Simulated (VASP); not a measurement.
Calculation: PBEsol GGA, VASP's PBE PAW potentials (set 64) (plane waves; VASP).

VASP input:

KPOINTS:
```
k-points along high-symmetry lines
10
Line-mode
Reciprocal
  0.000000   0.000000   0.000000 ! GAMMA
  0.500000   0.000000   0.000000 ! M

  0.500000   0.000000   0.000000 ! M
  0.333333   0.333333   0.000000 ! K

  0.333333   0.333333   0.000000 ! K
  0.000000   0.000000   0.000000 ! GAMMA

  0.000000   0.000000   0.000000 ! GAMMA
  0.000000   0.000000   0.500000 ! A

  0.000000   0.000000   0.500000 ! A
  0.500000   0.000000   0.500000 ! L

  0.500000   0.000000   0.500000 ! L
  0.333333   0.333333   0.500000 ! H

  0.333333   0.333333   0.500000 ! H
  0.000000   0.000000   0.500000 ! A

  0.500000   0.000000   0.500000 ! L
  0.500000   0.000000   0.000000 ! M

  0.333333   0.333333   0.500000 ! H
  0.333333   0.333333   0.000000 ! K
```

**POSCAR**
```
PdC
1
    2.9869063322     0.0000000000     0.0000000000
   -1.4934531661     2.5867368196    -0.0000000000
    0.0000000000     0.0000000000     5.4158118371
Pd C
2 2
Direct
  0.0000000000   1.0000000000   0.0000000000
  0.0000000000   1.0000000000   0.5000000000
  0.3333330000   0.6666670000   0.2500000000
  0.6666670000   0.3333330000   0.7500000000
```

### INCAR
```
# general
SYSTEM  = PdC
PREC    = Accurate
ENCUT   = 520   # plane-wave cut-off (eV)
LREAL   = .FALSE.   # projection in real space or not
LASPH   = .TRUE.
ICHARG  = 11   # fixed density

# electronic loop
EDIFF   = 1E-7   # SCF stop (eV)
NELM    = 100   # most electronic steps
ALGO    = Normal
LMAXMIX = 4

# smearing
ISMEAR  = 0   # Gaussian
SIGMA   = 0.05   # width (eV)

# functional
GGA     = PS   # PBEsol

# output
LWAVE   = .FALSE.
LCHARG  = .FALSE.
LORBIT  = 11
```

POTCAR, in this order: Pd C (PBE.64 set). Program: vasp_std. Read from the step before: CHGCAR.

What VASP printed:

**OSZICAR**
```
       N       E                     dE             d eps       ncg     rms          rms(c)
DAV:   1     0.155832650283E+03    0.15583E+03   -0.14481E+04  3240   0.150E+03
DAV:   2    -0.202279788832E+02   -0.17606E+03   -0.17215E+03  3756   0.321E+02
DAV:   3    -0.264350085335E+02   -0.62070E+01   -0.60209E+01  3650   0.590E+01
DAV:   4    -0.265331704395E+02   -0.98162E-01   -0.97969E-01  3418   0.771E+00
DAV:   5    -0.265347924354E+02   -0.16220E-02   -0.16217E-02  3648   0.982E-01
DAV:   6    -0.265348319516E+02   -0.39516E-04   -0.39515E-04  3592   0.153E-01
DAV:   7    -0.265348331534E+02   -0.12019E-05   -0.12019E-05  3754   0.250E-02
DAV:   8    -0.265348331900E+02   -0.36608E-07   -0.38211E-07  3324   0.442E-03
   1 F= -.26534833E+02 E0= -.26533425E+02  d E =-.281561E-02
```

**OUTCAR**
```
 val. band max:        9.9392074887   @ k =   0.3333   0.3333   0.5000

 cond. band min:       9.9731316722   @ k =   0.1111   0.1111   0.5000



 k-point     1 :       0.0000    0.0000    0.0000
  band No.  band energies     occupation
      1      -3.8003      2.00000
      2      -0.8260      2.00000
      3       2.2372      2.00000
      4       4.2629      2.00000
      5       4.2629      2.00000
      6       4.3096      2.00000
      7       6.2117      2.00000
      8       6.2117      2.00000
      9       6.2510      2.00000
     10       6.2510      2.00000
     11       7.7196      2.00000
     12       7.7196      2.00000
     13       9.8353      1.99789
     14       9.8480      1.99336
     15      10.8353      0.00000
     16      10.8353      0.00000
     17      14.6830      0.00000
     18      14.6830      0.00000

 k-point     2 :       0.0556    0.0000    0.0000
  band No.  band energies     occupation
      1      -3.7388      2.00000
      2      -0.8472      2.00000
      3       2.3136      2.00000
      4       4.2827      2.00000
      5       4.2841      2.00000
      6       4.3268      2.00000
      7       6.0970      2.00000
      8       6.1912      2.00000
      9       6.2249      2.00000
     10       6.2565      2.00000
     11       7.6061      2.00000
     12       7.7130      2.00000
     13       9.8450      1.99492
     14      10.0904      0.00003
     15      10.7391      0.00000
     16      10.8674      0.00000
     17      14.5040      0.00000
     18      14.6275      0.00000

 k-point     3 :       0.1111    0.0000    0.0000
  band No.  band energies     occupation
      1      -3.5570      2.00000
      2      -0.9059      2.00000
      3       2.5362      2.00000
      4       4.3230      2.00000
      5       4.3302      2.00000
      6       4.3876      2.00000
      7       5.7947      2.00000
      8       6.0183      2.00000
      9       6.1717      2.00000
     10       6.3871      2.00000
...
```

The density is held fixed in this step, so its total energy and stress have no physical meaning. The result is a metal: bands cross the Fermi level, so the "val. band max" and "cond. band min" lines are not the edges of a gap. They give the levels on either side of a Fermi level that this run set from the k-points of the path alone. The crystal's own Fermi level, and the true occupations, come from the self-consistent run on a regular mesh.

The structure was generated: PdC was put into the NiAs type type (P6_3/mmc), which need not be its known phase. It was relaxed first, which changed the volume by -14 %.
